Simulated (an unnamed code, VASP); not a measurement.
## Code comparison for LaCu2 (P6/mmm, 3 atoms in the cell)

Self-consistent single point.

```yaml
crystal:
  lattice:
    - [4.30029, 0.00000, 0.00000]
    - [-2.15015, 3.72416, 0.00000]
    - [0.00000, 0.00000, 3.85096]
  atoms:
    - { symbol: La, position: [0.00000, 0.00000, 0.00000] }
    - { symbol: Cu, position: [0.33333, 0.66667, 0.50000] }
    - { symbol: Cu, position: [0.66667, 0.33333, 0.50000] }
```

Shared settings, as the unnamed code writes them: kpoints.mp_grid.grid = 9 9 9; magnetization.spin_orbit = true; scf.occupations.method = fermi_dirac; scf.occupations.width = 0.05 eV. Potentials and cutoffs stand in the table.

```json
[
 {"code": "unnamed code", "model": "LDA (PW92) with spin-orbit coupling, PAW files made with PBE", "pressure (GPa)": "-5.46", "cutoff": "default"},
 {"code": "VASP", "model": "LDA (PZ), spin-orbit coupling, VASP's LDA PAW potentials (set 64)", "pressure (GPa)": "-6.33", "cutoff": "300 eV"}
]
```

The spread over the programs that give each value: pressure within 0.87 GPa.

The unnamed code's pressure is given at a fixed set of plane waves, as the other plane-wave codes print theirs; with its correction for the finite basis it is -5.39 GPa. The same LDA comes in different parametrisations, which differ slightly.

VASP's run is marked for a possible Pulay error in its stress at this cutoff; no cutoff test was made.

The starting cell comes from a database of computed structures (which also holds hypothetical and non-ambient phases and stackings), without a prior relaxation at this level.

Left out of this page: Elk (not drawn, or without a comparable value).

Keys are those of the unnamed code.
